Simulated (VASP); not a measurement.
Level of theory: PBE GGA, VASP's PBE PAW potentials (set 64) (plane waves; VASP).

VASP ran on this input.

### KPOINTS
```
Automatic mesh
0
Gamma
1 1 1
0 0 0
```

POSCAR:
```
Mg31NO31
1
    8.4869590160     0.0000000000     0.0000000000
    0.0000000000     8.4869590160     0.0000000000
    0.0000000000     0.0000000000     8.4869590160
Mg O N
31 31 1
Direct
  0.5003108902   0.9996519009   0.9980043818
  0.7446866803   0.2552323006   0.0002691191
  0.7509606718   0.9996182626   0.2492815003
  0.0003120646   0.9995845726   0.9989088187
  0.2558576991   0.2551948571   0.0002524283
  0.7446548336   0.7439690483   0.0002229844
  0.2496442927   0.9995980577   0.2492355912
  0.5002487192   0.2404695907   0.2448256457
  0.7593830294   0.4995734423   0.2448703507
  0.5003477990   0.9996147822   0.5020685536
  0.7498012684   0.2500493818   0.5007469471
  0.7496880443   0.9996286315   0.7512898680
  0.0003125001   0.4996146687   0.9980007760
  0.2559538918   0.7439668313   0.0002102877
  0.0003277444   0.2489610656   0.2492652428
  0.2411158472   0.4996281735   0.2448629946
  0.5002784717   0.7587503553   0.2448631389
  0.0003225133   0.9995835397   0.5014642263
  0.2507700369   0.2500457921   0.5007174503
  0.5002659911   0.4996146297   0.5066832689
  0.7498437159   0.7491338482   0.5007616704
  0.2508692468   0.9996046996   0.7512586806
  0.5002646743   0.2566658477   0.7578395554
  0.7431811467   0.4995715858   0.7578187961
  0.0002731105   0.7502559855   0.2492331226
  0.0003074300   0.4995760269   0.5020673610
  0.2507324992   0.7491776592   0.5007610665
  0.0002680645   0.2502196136   0.7512657578
  0.2573119134   0.4995790627   0.7577762217
  0.5002932524   0.7425715821   0.7577871865
  0.0002612763   0.7490012070   0.7512546543
  0.7496185650   0.2503012269   0.2501245626
  0.0002797012   0.4996229385   0.2527730415
  0.0002890523   0.2498831771   0.4997827684
  0.2509551520   0.2502743749   0.2501290738
  0.7495690127   0.7489153793   0.2501226677
  0.0003111175   0.9996081483   0.2509148464
  0.5003048544   0.2513875793   0.4959524404
  0.7485081604   0.4995973866   0.4959867385
  0.0002906569   0.7493162129   0.4998133383
  0.7492311320   0.2506410294   0.7503269533
  0.0002729806   0.4996179625   0.7482094466
  0.0003216121   0.2483891408   0.0007415828
  0.2509869462   0.7489330917   0.2501215087
  0.5003039491   0.9996112622   0.2527781736
  0.2520315459   0.4996077043   0.4959904663
  0.5003110448   0.7478804440   0.4959941158
  0.7500072265   0.9995905388   0.4998117127
  0.2512821160   0.2506339405   0.7503122809
  0.5002508712   0.4996133188   0.7390301725
  0.7492152389   0.7485782332   0.7503453890
  0.0002778216   0.9996121402   0.7494464242
  0.5002364743   0.2363946518   0.0021680491
  0.7635318329   0.4995691698   0.0021536111
  0.0002690014   0.7508721951   0.0007482948
  0.2505887029   0.9995792008   0.4997989457
  0.2513031258   0.7485842404   0.7502892203
  0.5002999716   0.9996662484   0.7482183198
  0.2370694180   0.4996437735   0.0021435835
  0.5002842049   0.7628934308   0.0021316935
  0.7515600882   0.9996513152   0.0007623596
  0.2489992005   0.9995964597   0.0007518715
  0.5002499029   0.4996380821   0.2413926997
```

**INCAR**
```
SIGMA = 0.05
LHYPERFINE = T
LASPH = T   # aspherical one-centre terms
LCHARG = F
ISYM = 0
MAGMOM = 63*0.0317
LWAVE = F
PREC = Normal
ISMEAR = 0
ALGO = Fast   # Davidson, then RMM-DIIS
LREAL = Auto   # projection in real space or not
EDIFF = 1E-6   # SCF stop (eV)
LORBIT = 11   # lm-projected
ENCUT = 400   # plane-wave cut-off (eV)
NUPDOWN = 2
NELMIN = 4
NELECT = 252.0
GGA = PE   # PBE
NELM = 100   # most electronic steps
ISPIN = 2
SYSTEM = Mg31NO31
```

POTCAR, in this order: Mg O N (PBE.64 set). Program: vasp_gam. Read from the step before: WAVECAR.

At this cut-off the stress carries a Pulay error, which pulls relaxed volumes low. The cell is charged, with a uniform compensating background.  The supercell is sampled at Γ alone, which is coarse: total energies, pressure and levels can be off, energies of defects by several tenths of an eV.

### Question
What does the run give for the energy per atom (σ→0) and pressure?

### Answer

* **energy per atom (σ→0)**: -571.4 kJ/mol of atoms
* **pressure**: -59.2 kbar

File OSZICAR:
```
       N       E                     dE             d eps       ncg     rms          rms(c)
DAV:   1    -0.373136745288E+03   -0.37314E+03   -0.10843E-04   736   0.336E-02    0.340E-02
RMM:   2    -0.373136735130E+03    0.10159E-04   -0.81373E-05   743   0.160E-02    0.431E-02
RMM:   3    -0.373136732781E+03    0.23487E-05   -0.20722E-05   620   0.909E-03    0.144E-02
RMM:   4    -0.373136732064E+03    0.71663E-06   -0.59712E-06   571   0.454E-03
   1 F= -.37313673E+03 E0= -.37311821E+03  d E =-.370414E-01  mag=     2.0000
```

The cell is a supercell with a defect, built from MgO (rock salt): N_O-vac_Mg, charge +1. NUPDOWN holds its moment at 2 μB, so this needn't be the spin state of lowest energy.
